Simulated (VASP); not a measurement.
# SrIr2 (P-3m1) in VASP: single point with PBE

Aim: the single point of SrIr2 with PBE.

All numbers are computed with VASP 6.6.1; they aren't measurements. Logs are shortened: lines on timing, memory, paths and dates and some standing lists are left out, and cuts for length are marked.

### Step 1. The cell of the first run

It takes space group P-3m1 (No. 164, trigonal). Conventional cell: a = 3.556 Å, b = 3.556 Å, c = 7.747 Å, α = 90.00°, β = 90.00°, γ = 120.00°. Within 4.6 Å of Sr (site symmetry -3m) lie 6 Ir at 3.54 Å and 6 Sr at 3.56 Å. Within 3.8 Å of Ir (site symmetry 3m) lie 9 Ir at 2.86 to 3.56 Å and 3 Sr at 3.54 Å.

The cell was built from a structure type or drawn by symmetry, and may not be a known phase.

### Step 2. Single point, PBE

INCAR reads:

```
  PREC = Accurate
  ENCUT = 520
  EDIFF = 1E-6
  ISMEAR = 0
  SIGMA = 0.1
  LREAL = F
  LASPH = T
  NELM = 100
  ALGO = Normal
  ISIF = 2
  LWAVE = F
  LCHARG = F
  GGA = PE
  NBANDS = 21
```

KPOINTS reads:

```
regular mesh
0
Gamma
  6 6 2
```

POSCAR reads:

```
SrIr2
1.0
    3.5564745200      0.0000000000      0.0000000000
   -1.7782372600      3.0799972800      0.0000000000
    0.0000000000      0.0000000000      7.7469693000
Sr Ir
1 2
Direct
    0.0000000000      0.0000000000      0.0000000000
    0.6666666700      0.3333333300      0.6284635200
    0.3333333300      0.6666666700      0.3715364800
```

Potentials or basis: VASP PAW PBE potentials, release 64 (Sr_sv, Ir).

On the command line:

```sh
> cat potpaw_PBE.64/Sr_sv/POTCAR potpaw_PBE.64/Ir/POTCAR > POTCAR
> mpirun -np 1 vasp_std > vasp.out
```

OUTCAR:

```text
PREC = Accurate
   ENCUT = 520
   EDIFF = 1E-6
   ISMEAR = 0
   LREAL = F
   LASPH = T
   NELM = 100
   ISIF = 2
   GGA = PE

 ion  position               nearest neighbor table
   1  0.000  0.000  0.000-   2 3.54   3 3.54   3 3.54   2 3.54   2 3.54   3 3.54
   2  0.667  0.333  0.628-   3 2.86   3 2.86   3 2.86   1 3.54   1 3.54   1 3.54
   3  0.333  0.667  0.372-   2 2.86   2 2.86   2 2.86   1 3.54   1 3.54   1 3.54

  LATTYP: Found a hexagonal cell.
 ALAT       =     3.5564745200
 C/A-ratio  =     2.1782721221

  Lattice vectors:

 A1 = (   3.5564745200,   0.0000000000,   0.0000000000)
 A2 = (  -1.7782372600,   3.0799972800,   0.0000000000)
 A3 = (   0.0000000000,   0.0000000000,   7.7469693000)

Analysis of symmetry for initial positions (statically):
=====================================================================
 Subroutine PRICEL returns:
 Original cell was already a primitive cell.

 Routine SETGRP: Setting up the symmetry group for a
 hexagonal supercell.

 Subroutine GETGRP returns: Found 12 space group operations
 (whereof 12 operations were pure point group operations)
 out of a pool of 24 trial point group operations.

The static configuration has the point symmetry D_3d.

Analysis of symmetry for dynamics (positions and initial velocities):
=====================================================================
 Subroutine PRICEL returns:
 Original cell was already a primitive cell.

 Routine SETGRP: Setting up the symmetry group for a
 hexagonal supercell.

 Subroutine GETGRP returns: Found 12 space group operations
 (whereof 12 operations were pure point group operations)
 out of a pool of 24 trial point group operations.

The dynamic configuration has the point symmetry D_3d.

 Subroutine INISYM returns: Found 12 space group operations
 (whereof 12 operations are pure point group operations),
 and found     1 'primitive' translations

----------------------------------------------------------------------------------------

                                     Primitive cell

  volume of cell :      84.8598

  direct lattice vectors                    reciprocal lattice vectors
     3.556474520  0.000000000  0.000000000     0.281177327  0.162337806  0.000000000
    -1.778237260  3.079997280  0.000000000     0.000000000  0.324675611  0.000000000
     0.000000000  0.000000000  7.746969300     0.000000000  0.000000000  0.129082737

  length of vectors
     3.556474520  3.556474518  7.746969300     0.324675611  0.324675611  0.129082737

  position of ions in fractional coordinates (direct lattice)
     0.000000000  0.000000000  0.000000000
     0.666666670  0.333333330  0.628463520
     0.333333330  0.666666670  0.371536480

  ion indices of the primitive-cell ions
   primitive index   ion index
                 1           1
                 2           2
                 3           3

----------------------------------------------------------------------------------------

 KPOINTS: regular mesh

Automatic generation of k-mesh.
 Grid dimensions read from file:
 generate k-points for:    6    6    2

 Generating k-lattice:

  Cartesian coordinates                     Fractional coordinates (reciprocal lattice)
     0.046862888  0.027056301  0.000000000     0.166666667  0.000000000  0.000000000
     0.000000000  0.054112602  0.000000000     0.000000000  0.166666667  0.000000000
     0.000000000  0.000000000  0.064541368     0.000000000  0.000000000  0.500000000

  Length of vectors
     0.054112602  0.054112602  0.064541368

  Shift w.r.t. Gamma in fractional coordinates (k-lattice)
     0.000000000  0.000000000  0.000000000

 Subroutine IBZKPT returns following result:
 ===========================================

 Found     14 irreducible k-points:

 Following reciprocal coordinates:
            Coordinates               Weight
  0.000000  0.000000  0.000000      1.000000
  0.166667  0.000000  0.000000      6.000000
  0.333333  0.000000  0.000000      6.000000
  0.500000  0.000000  0.000000      3.000000
  0.166667  0.166667  0.000000      6.000000
  0.333333  0.166667  0.000000     12.000000
  0.333333  0.333333  0.000000      2.000000
  0.000000  0.000000  0.500000      1.000000
  0.166667  0.000000  0.500000      6.000000
  0.333333  0.000000  0.500000      6.000000
  0.500000  0.000000  0.500000      3.000000
  0.166667  0.166667  0.500000      6.000000
  0.333333  0.166667  0.500000     12.000000
  0.333333  0.333333  0.500000      2.000000
   k-points           NKPTS =     14   k-points in BZ     NKDIM =     14   number of bands    NBANDS=     21
   number of dos      NEDOS =    301   number of ions     NIONS =      3
   total plane-waves  NPLWV =  47040
   dimension x,y,z NGX =    28 NGY =   28 NGZ =   60
   dimension x,y,z NGXF=    56 NGYF=   56 NGZF=  120
   ions per type =               1   2
   NGX,Y,Z   is equivalent  to a cutoff of  13.09, 13.09, 12.88 a.u.
   NGXF,Y,Z  is equivalent  to a cutoff of  26.18, 26.18, 25.75 a.u.
 SYSTEM =  unknown system
   PREC   = accura    normal or accurate (medium, high low for compatibility)
   ISTART =      0    job   : 0-new  1-cont  2-samecut
   ICHARG =      2    charge: 1-file 2-atom 10-const
   ISPIN  =      1    spin polarized calculation?
   LNONCOLLINEAR =      F non collinear calculations
   LSORBIT =      F    spin-orbit coupling
   LASPH  =      T    aspherical Exc in radial PAW
   ENCUT  =  520.0 eV  38.22 Ry    6.18 a.u.   6.61  6.61 14.40*2*pi/ulx,y,z
   NELM   =    100;   NELMIN=  2; NELMDL= -5     # of ELM steps
   EDIFF  = 0.1E-05   stopping-criterion for ELM
   LREAL  =      F    real-space projection
   EDIFFG = 0.1E-04   stopping-criterion for IOM
   NSW    =      0    number of steps for IOM
   IBRION =     -1    ionic relax: 0-MD 1-quasi-New 2-CG
   NFREE  =      0    steps in history (QN), initial steepest desc. (CG)
   ISIF   =      2    stress and relaxation
   ISYM   =      2    0-nonsym 1-usesym 2-fastsym
   POTIM  = 0.5000    time-step for ionic-motion
   TEBEG  =    0.0;   TEEND  =   0.0 temperature during run
   PSTRESS=    0.0 pullay stress
   NELECT =      28.0000    total number of electrons
   NUPDOWN=      -1.0000    fix difference up-down
   EMIN   =  10.00;   EMAX   =-10.00  energy-range for DOS
   EFERMI =   0.00;   METHOD = LEGACY
   ISMEAR =     0;   SIGMA  =   0.10  broadening in eV -4-tet -1-fermi 0-gaus
   EFERMI_NEDOS =   21; number of points for ismear=-14 and -15
   IALGO  =     38    algorithm
   IMIX   =      4    mixing-type and parameters
     AMIX     =   0.40;   BMIX     =  1.00
     AMIX_MAG =   1.60;   BMIX_MAG =  1.00
  volume/ion in A,a.u.               =      28.29       190.89
  Fermi-wavevector in a.u.,A,eV,Ry     =   1.131254  2.137761 17.411867  1.279736
  Thomas-Fermi vector in A             =   2.267953
   LORBIT       =      0    0 simple, 1 ext, 2 COOP (PROOUT), +10 PAW based schemes
   GGA     = PE    functional components
   LHFCALC =     F    Hartree Fock is set to
   AEXX    =    0.0000 exact exchange contribution
   IVDW    =     0    specifies the selected vdW correction
   LEPSILON=     F    determine dielectric tensor
   LRPA    =     F    only Hartree local field effects (RPA)
 non-spin polarized calculation
 Gauss-broadening in eV      SIGMA  =   0.10
  energy-cutoff  :      520.00
  volume of cell :       84.86
 maximum number of plane-waves:      2333
 NGX is ok and might be reduce to    28
   NGX = 13   NGY = 13   NGZ = 29

 number of electron      28.0000000 magnetization

 Free energy of the ion-electron system (eV)
  ---------------------------------------------------
  ext. energy  EPLUGINS =         0.00000000
  ---------------------------------------------------
  free energy    TOTEN  =       -15.07884235 eV

  energy without entropy =      -15.03306389  energy(sigma->0) =      -15.05595312

 E-fermi :   2.9957     XC(G=0):  -9.9156

 val. band max:        2.9864381149   @ k =   0.3333   0.0000   0.0000
 cond. band min:       2.9980782404   @ k =   0.3333   0.1667   0.0000
 fundamental gap:      0.0116401256
 Fermi energy:         2.9956661879

 k-point     1 :       0.0000    0.0000    0.0000
  band No.  band energies     occupation
      1     -32.6799      2.00000
      2     -14.5330      2.00000
      3     -14.3898      2.00000
      4     -14.3898      2.00000
      5      -2.6977      2.00000
      6      -0.2819      2.00000
[... 13 lines left out ...]
     20       6.5598      0.00000
     21       9.2233      0.00000

 k-point     2 :       0.1667    0.0000    0.0000
  band No.  band energies     occupation
      1     -32.6557      2.00000
      2     -14.6103      2.00000
      3     -14.4970      2.00000
      4     -14.4379      2.00000
      5      -2.1773      2.00000
      6       0.0561      2.00000
[... 13 lines left out ...]
     20       7.2115      0.00000
     21       8.5505      0.00000

 k-point     3 :       0.3333    0.0000    0.0000
  band No.  band energies     occupation
      1     -32.6067      2.00000
      2     -15.0236      2.00000
      3     -14.5319      2.00000
      4     -14.4238      2.00000
      5      -0.9609      2.00000
      6       0.1096      2.00000
[... 13 lines left out ...]
     20       7.8923      0.00000
     21       8.6284      0.00000
[... 217 lines left out ...]
 k-point    13 :       0.3333    0.1667    0.5000
  band No.  band energies     occupation
      1     -32.5820      2.00000
      2     -15.1160      2.00000
      3     -14.6939      2.00000
      4     -14.3867      2.00000
      5      -0.2958      2.00000
      6       0.1881      2.00000
[... 13 lines left out ...]
     20       6.9502      0.00000
     21       7.9673      0.00000

 k-point    14 :       0.3333    0.3333    0.5000
  band No.  band energies     occupation
      1     -32.5696      2.00000
      2     -14.9718      2.00000
      3     -14.9718      2.00000
      4     -14.3682      2.00000
      5       0.2891      2.00000
      6       0.2891      2.00000
[... 13 lines left out ...]
     20       7.6783      0.00000
     21       7.6783      0.00000

------------------------ aborting loop because EDIFF is reached ----------------------------------------

  FORCE on cell =-STRESS in cart. coord.  units (eV):
  Direction    XX          YY          ZZ          XY          YZ          ZX
  --------------------------------------------------------------------------------------
  -------------------------------------------------------------------------------------
  Total       -7.4615408     -7.4615408    -12.4745553     -0.0000000      0.0000000      0.0000000
  in kB     -140.8760706   -140.8760704   -235.5232509     -0.0000000      0.0000000      0.0000000
  external PRESSURE =    -172.4251306 kB  Pullay stress =       0.0000000 kB

 VOLUME and BASIS-vectors are now :
 -----------------------------------------------------------------------------
  energy-cutoff  :      520.00
  volume of cell :       84.86
      direct lattice vectors                 reciprocal lattice vectors
     3.556474520  0.000000000  0.000000000     0.281177327  0.162337806  0.000000000
    -1.778237260  3.079997280  0.000000000     0.000000000  0.324675611  0.000000000
     0.000000000  0.000000000  7.746969300     0.000000000  0.000000000  0.129082737

 POSITION                                       TOTAL-FORCE (eV/Angst)
 -----------------------------------------------------------------------------------
      0.00000      0.00000      0.00000        -0.000000      0.000000      0.000000
      1.77824      1.02667      4.86869        -0.000000      0.000000     -1.717493
     -0.00000      2.05333      2.87828         0.000000     -0.000000      1.717493
 -----------------------------------------------------------------------------------
    total drift:                               -0.000000      0.000000      0.000000

  FREE ENERGIE OF THE ION-ELECTRON SYSTEM (eV)
  ---------------------------------------------------
  free  energy   TOTEN  =       -15.0788423526 eV

  energy  without entropy=      -15.0330638876  energy(sigma->0) =      -15.05595312
```

Run time: 32 s. Hardware: 1 thread of Intel Xeon Platinum 8488C (Sapphire Rapids), shared host; peak memory 0.21 GiB.

Results:

* Free energy: -15.0788 eV
* Pressure: -17.2 GPa
* Largest force: 1.717 eV/Å
* Band gap on the k mesh: zero (bands 14 and 15 overlap by 0.71 eV)

Forces on the atoms (eV/Å):
```
Sr   0.000  0.000  0.000
Ir   0.000  0.000 -1.717
Ir   0.000  0.000  1.717
```

Caveat: the k points lie up to 0.41 Å⁻¹ apart, too coarse for converged energies and pressures of a metal; spin-orbit coupling is left out, which moves the levels of the heavy elements; forces of over 1 eV/Å act on the atoms, so gaps and moduli don't describe the material at rest.
